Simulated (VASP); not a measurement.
# AgPd5 in VASP: single point with PBE

Aim: the single point of AgPd5 with PBE.

All numbers are computed with VASP 6.6.1; they aren't measurements. Logs are shortened: lines on timing, memory, paths and dates and some standing lists are left out, and cuts for length are marked.

### 1 The slab as given

The cell holds a slab with vacuum, 6 atoms: a = 2.751 Å, b = 2.751 Å, c = 26.780 Å, α = 90.00°, β = 90.00°, γ = 90.00°.

The cell was built by a generator and needn't be a form met in nature.

### 2 Single point, PBE

INCAR reads:

```
  ALGO = Normal
  DIPOL = 0.5 0.5 0.495
  EDIFF = 1E-6
  ENCUT = 520
  GGA = PE
  IDIPOL = 3
  ISIF = 2
  ISMEAR = -1
  LASPH = True
  LCHARG = False
  LDIPOL = True
  LREAL = False
  LWAVE = False
  NBANDS = 40
  NELM = 60
  PREC = Accurate
  SIGMA = 0.1
```

KPOINTS reads:

```
k-points
0
Gamma
  10 10 1
```

POSCAR reads:

```
AgPd5
1.0
    2.7506453788      0.0000000000      0.0000000000
    0.0000000000      2.7506453788      0.0000000000
    0.0000000000      0.0000000000     26.7800000000
Pd Ag
5 1
Direct
    0.0000000000      0.0000000000      0.3099327857
    0.5000000000      0.5000000000      0.3825616131
    0.0000000000      0.0000000000      0.4551904406
    0.5000000000      0.5000000000      0.5306882807
    0.0000000000      0.0000000000      0.6062560219
    0.5000000000      0.5000000000      0.6845612260
```

Potentials or basis: VASP PAW PBE potentials, release 64 (Pd, Ag).

The run is started by

```console
$ cat potpaw_PBE.64/Pd/POTCAR potpaw_PBE.64/Ag/POTCAR > POTCAR
$ mpirun -np 1 vasp_std > vasp.out
```

OUTCAR:

```text
EDIFF = 1E-6
   ENCUT = 520
   GGA = PE
   ISIF = 2
   ISMEAR = -1
   LASPH = True
   LREAL = False
   NELM = 60
   PREC = Accurate

 ion  position               nearest neighbor table
   1  0.000  0.000  0.310-   2 2.75   2 2.75   2 2.75   2 2.75
   2  0.500  0.500  0.383-   1 2.75   1 2.75   1 2.75   1 2.75   3 2.75   3 2.75   3 2.75   3 2.75

   3  0.000  0.000  0.455-   2 2.75   2 2.75   2 2.75   2 2.75   4 2.81   4 2.81   4 2.81   4 2.81

   4  0.500  0.500  0.531-   3 2.81   3 2.81   3 2.81   3 2.81   5 2.81   5 2.81   5 2.81   5 2.81

   5  0.000  0.000  0.606-   4 2.81   4 2.81   4 2.81   4 2.81   6 2.86   6 2.86   6 2.86   6 2.86

   6  0.500  0.500  0.685-   5 2.86   5 2.86   5 2.86   5 2.86

  LATTYP: Found a simple tetragonal cell.
 ALAT       =     2.7506453788
 C/A-ratio  =     9.7358969667

  Lattice vectors:

 A1 = (   2.7506453788,   0.0000000000,   0.0000000000)
 A2 = (   0.0000000000,   2.7506453788,   0.0000000000)
 A3 = (   0.0000000000,   0.0000000000,  26.7800000000)

Analysis of symmetry for initial positions (statically):
=====================================================================
 Subroutine PRICEL returns:
 Original cell was already a primitive cell.

 Routine SETGRP: Setting up the symmetry group for a
 simple tetragonal supercell.

 Subroutine GETGRP returns: Found  8 space group operations
 (whereof  8 operations were pure point group operations)
 out of a pool of 16 trial point group operations.

The static configuration has the point symmetry C_4v.

Analysis of symmetry for dynamics (positions and initial velocities):
=====================================================================
 Subroutine PRICEL returns:
 Original cell was already a primitive cell.

 Routine SETGRP: Setting up the symmetry group for a
 simple tetragonal supercell.

 Subroutine GETGRP returns: Found  8 space group operations
 (whereof  8 operations were pure point group operations)
 out of a pool of 16 trial point group operations.

The dynamic configuration has the point symmetry C_4v.

 Subroutine INISYM returns: Found  8 space group operations
 (whereof  8 operations are pure point group operations),
 and found     1 'primitive' translations

----------------------------------------------------------------------------------------

                                     Primitive cell

  volume of cell :     202.6188

  direct lattice vectors                    reciprocal lattice vectors
     2.750645379  0.000000000  0.000000000     0.363551044  0.000000000  0.000000000
     0.000000000  2.750645379  0.000000000     0.000000000  0.363551044  0.000000000
     0.000000000  0.000000000 26.780000000     0.000000000  0.000000000  0.037341299

  length of vectors
     2.750645379  2.750645379 26.780000000     0.363551044  0.363551044  0.037341299

  position of ions in fractional coordinates (direct lattice)
     0.000000000  0.000000000  0.309932786
     0.500000000  0.500000000  0.382561613
     0.000000000  0.000000000  0.455190441
     0.500000000  0.500000000  0.530688281
     0.000000000  0.000000000  0.606256022
     0.500000000  0.500000000  0.684561226

  ion indices of the primitive-cell ions
   primitive index   ion index
                 1           1
                 2           2
                 3           3
                 4           4
                 5           5
                 6           6

----------------------------------------------------------------------------------------

 KPOINTS: k-points

Automatic generation of k-mesh.
 Grid dimensions read from file:
 generate k-points for:   10   10    1

 Generating k-lattice:

  Cartesian coordinates                     Fractional coordinates (reciprocal lattice)
     0.036355104  0.000000000  0.000000000     0.100000000  0.000000000  0.000000000
     0.000000000  0.036355104  0.000000000     0.000000000  0.100000000  0.000000000
     0.000000000  0.000000000  0.037341299     0.000000000  0.000000000  1.000000000

  Length of vectors
     0.036355104  0.036355104  0.037341299

  Shift w.r.t. Gamma in fractional coordinates (k-lattice)
     0.000000000  0.000000000  0.000000000

 Subroutine IBZKPT returns following result:
 ===========================================

 Found     21 irreducible k-points:

 Following reciprocal coordinates:
            Coordinates               Weight
  0.000000  0.000000  0.000000      1.000000
  0.100000  0.000000  0.000000      4.000000
  0.200000  0.000000  0.000000      4.000000
  0.300000  0.000000  0.000000      4.000000
  0.400000  0.000000  0.000000      4.000000
  0.500000  0.000000  0.000000      2.000000
[... 13 lines left out ...]
  0.500000  0.400000  0.000000      4.000000
  0.500000  0.500000  0.000000      1.000000
   k-points           NKPTS =     21   k-points in BZ     NKDIM =     21   number of bands    NBANDS=     40
   number of dos      NEDOS =    301   number of ions     NIONS =      6
   total plane-waves  NPLWV =  80000
   dimension x,y,z NGX =    20 NGY =   20 NGZ =  200
   dimension x,y,z NGXF=    40 NGYF=   40 NGZF=  400
   ions per type =               5   1
   NGX,Y,Z   is equivalent  to a cutoff of  12.09, 12.09, 12.42 a.u.
   NGXF,Y,Z  is equivalent  to a cutoff of  24.18, 24.18, 24.83 a.u.
 SYSTEM =  unknown system
   PREC   = accura    normal or accurate (medium, high low for compatibility)
   ISTART =      0    job   : 0-new  1-cont  2-samecut
   ICHARG =      2    charge: 1-file 2-atom 10-const
   ISPIN  =      1    spin polarized calculation?
   LNONCOLLINEAR =      F non collinear calculations
   LSORBIT =      F    spin-orbit coupling
   LASPH  =      T    aspherical Exc in radial PAW
   ENCUT  =  520.0 eV  38.22 Ry    6.18 a.u.   5.11  5.11 49.79*2*pi/ulx,y,z
   NELM   =     60;   NELMIN=  2; NELMDL= -5     # of ELM steps
   EDIFF  = 0.1E-05   stopping-criterion for ELM
   LREAL  =      F    real-space projection
   EDIFFG = 0.1E-04   stopping-criterion for IOM
   NSW    =      0    number of steps for IOM
   IBRION =     -1    ionic relax: 0-MD 1-quasi-New 2-CG
   NFREE  =      0    steps in history (QN), initial steepest desc. (CG)
   ISIF   =      2    stress and relaxation
   ISYM   =      2    0-nonsym 1-usesym 2-fastsym
   POTIM  = 0.5000    time-step for ionic-motion
   TEBEG  =    0.0;   TEEND  =   0.0 temperature during run
   PSTRESS=    0.0 pullay stress
   NELECT =      61.0000    total number of electrons
   NUPDOWN=      -1.0000    fix difference up-down
   EMIN   =  10.00;   EMAX   =-10.00  energy-range for DOS
   EFERMI =   0.00;   METHOD = LEGACY
   ISMEAR =    -1;   SIGMA  =   0.10  broadening in eV -4-tet -1-fermi 0-gaus
   EFERMI_NEDOS =   21; number of points for ismear=-14 and -15
   IALGO  =     38    algorithm
   IMIX   =      4    mixing-type and parameters
     AMIX     =   0.40;   BMIX     =  1.00
     AMIX_MAG =   1.60;   BMIX_MAG =  1.00
  volume/ion in A,a.u.               =      33.77       227.89
  Fermi-wavevector in a.u.,A,eV,Ry     =   1.097214  2.073435 16.379775  1.203880
  Thomas-Fermi vector in A             =   2.233570
   LORBIT       =      0    0 simple, 1 ext, 2 COOP (PROOUT), +10 PAW based schemes
   GGA     = PE    functional components
   LHFCALC =     F    Hartree Fock is set to
   AEXX    =    0.0000 exact exchange contribution
   IVDW    =     0    specifies the selected vdW correction
   LEPSILON=     F    determine dielectric tensor
   LRPA    =     F    only Hartree local field effects (RPA)
 non-spin polarized calculation
  energy-cutoff  :      520.00
  volume of cell :      202.62
 maximum number of plane-waves:      5508
   NGX = 11   NGY = 11   NGZ = 99

 dipolmoment           0.000000      0.000000      0.008545 electrons x Angstroem

 number of electron      61.0000032 magnetization

 dipolmoment           0.000000      0.000000     -0.026145 electrons x Angstroem

 Free energy of the ion-electron system (eV)
  ---------------------------------------------------
  ext. energy  EPLUGINS =         0.00000000
  ---------------------------------------------------
  free energy    TOTEN  =       -27.90020055 eV

  energy without entropy =      -27.60449410  energy(sigma->0) =      -27.75234732

 E-fermi :   1.5958     XC(G=0):  -6.5253

 val. band max:        1.5953671933   @ k =   0.5000   0.2000   0.0000
 cond. band min:       1.5973166435   @ k =   0.4000   0.4000   0.0000
 fundamental gap:      0.0019494503
 Fermi energy:         1.5957997798

 k-point     1 :       0.0000    0.0000    0.0000
  band No.  band energies     occupation
      1      -5.1413      2.00000
      2      -4.5406      2.00000
      3      -3.8851      2.00000
      4      -3.8707      2.00000
      5      -3.4883      2.00000
      6      -3.4337      2.00000
[... 32 lines left out ...]
     39       6.6927      0.00000
     40       7.3543      0.00000

 k-point     2 :       0.1000    0.0000    0.0000
  band No.  band energies     occupation
      1      -4.9100      2.00000
      2      -4.3342      2.00000
      3      -3.8170      2.00000
      4      -3.6576      2.00000
      5      -3.3467      2.00000
      6      -3.2829      2.00000
[... 32 lines left out ...]
     39       6.9008      0.00000
     40       7.5809      0.00000

 k-point     3 :       0.2000    0.0000    0.0000
  band No.  band energies     occupation
      1      -4.2900      2.00000
      2      -3.9028      2.00000
      3      -3.6385      2.00000
      4      -3.1717      2.00000
      5      -3.0512      2.00000
      6      -3.0137      2.00000
[... 32 lines left out ...]
     39       7.5178      0.00000
     40       8.2779      0.00000

 k-point     4 :       0.3000    0.0000    0.0000
  band No.  band energies     occupation
      1      -3.6766      2.00000
      2      -3.5465      2.00000
      3      -3.4454      2.00000
      4      -3.1766      2.00000
      5      -2.8415      2.00000
      6      -2.5702      2.00000
[... 32 lines left out ...]
     39       8.4558      0.00000
     40       8.6521      0.00000
[... 643 lines left out ...]
     39      10.4503      0.00000
     40      11.2729      0.00000

 k-point    20 :       0.5000    0.4000    0.0000
  band No.  band energies     occupation
      1      -3.8106      2.00000
      2      -3.3356      2.00000
      3      -3.3193      2.00000
      4      -3.2156      2.00000
      5      -3.2035      2.00000
      6      -3.0125      2.00000
[... 32 lines left out ...]
     39      10.8400      0.00000
     40      10.8409      0.00000

 k-point    21 :       0.5000    0.5000    0.0000
  band No.  band energies     occupation
      1      -3.9351      2.00000
      2      -3.4616      2.00000
      3      -3.4367      2.00000
      4      -3.2916      2.00000
      5      -3.2916      2.00000
      6      -3.0591      2.00000
[... 32 lines left out ...]
     39      10.6313      0.00000
     40      11.6449      0.00000

------------------------ aborting loop because EDIFF is reached ----------------------------------------

 vacuum level on the upper side and lower side of the slab       (xc-potential included)        -0.488         0.161

  FORCE on cell =-STRESS in cart. coord.  units (eV):
  Direction    XX          YY          ZZ          XY          YZ          ZX
  --------------------------------------------------------------------------------------
  -------------------------------------------------------------------------------------
  Total        0.9645926      0.9645926      0.8842663      0.0000000      0.0000000      0.0000000
  in kB        7.6273684      7.6273684      6.9922007      0.0000000      0.0000000      0.0000000
  external PRESSURE =       7.4156459 kB  Pullay stress =       0.0000000 kB

 VOLUME and BASIS-vectors are now :
 -----------------------------------------------------------------------------
  energy-cutoff  :      520.00
  volume of cell :      202.62
      direct lattice vectors                 reciprocal lattice vectors
     2.750645379  0.000000000  0.000000000     0.363551044  0.000000000  0.000000000
     0.000000000  2.750645379  0.000000000     0.000000000  0.363551044  0.000000000
     0.000000000  0.000000000 26.780000000     0.000000000  0.000000000  0.037341299

 POSITION                                       TOTAL-FORCE (eV/Angst)
 -----------------------------------------------------------------------------------
      0.00000      0.00000      8.30000        -0.000000      0.000000     -0.191423
      1.37532      1.37532     10.24500         0.000000      0.000000     -0.120438
      0.00000      0.00000     12.19000        -0.000000      0.000000      0.321737
      1.37532      1.37532     14.21183        -0.000000      0.000000      0.001009
      0.00000      0.00000     16.23554        -0.000000      0.000000     -0.009099
      1.37532      1.37532     18.33255        -0.000000     -0.000000     -0.001786
 -----------------------------------------------------------------------------------
    total drift:                               -0.000000     -0.000000      0.000177

  FREE ENERGIE OF THE ION-ELECTRON SYSTEM (eV)
  ---------------------------------------------------
  free  energy   TOTEN  =       -27.9002005454 eV

  energy  without entropy=      -27.6044941008  energy(sigma->0) =      -27.75234732

 vacuum level on the upper side and lower side of the slab         5.935         6.613
```

Wall time 3.1 min (1 thread of Intel Xeon 6975P-C (Granite Rapids), shared host); peak memory 0.34 GiB.

Results:

```
Free energy            : -27.9002 eV
Largest force          : 0.322 eV/Å
Band gap on the k mesh : none (metal or under the smearing width)
```

Forces on the atoms (eV/Å):
```
Pd   0.000  0.000 -0.191
Pd   0.000  0.000 -0.120
Pd   0.000  0.000  0.322
Pd   0.000  0.000  0.001
Pd   0.000  0.000 -0.009
Ag   0.000  0.000 -0.002
```
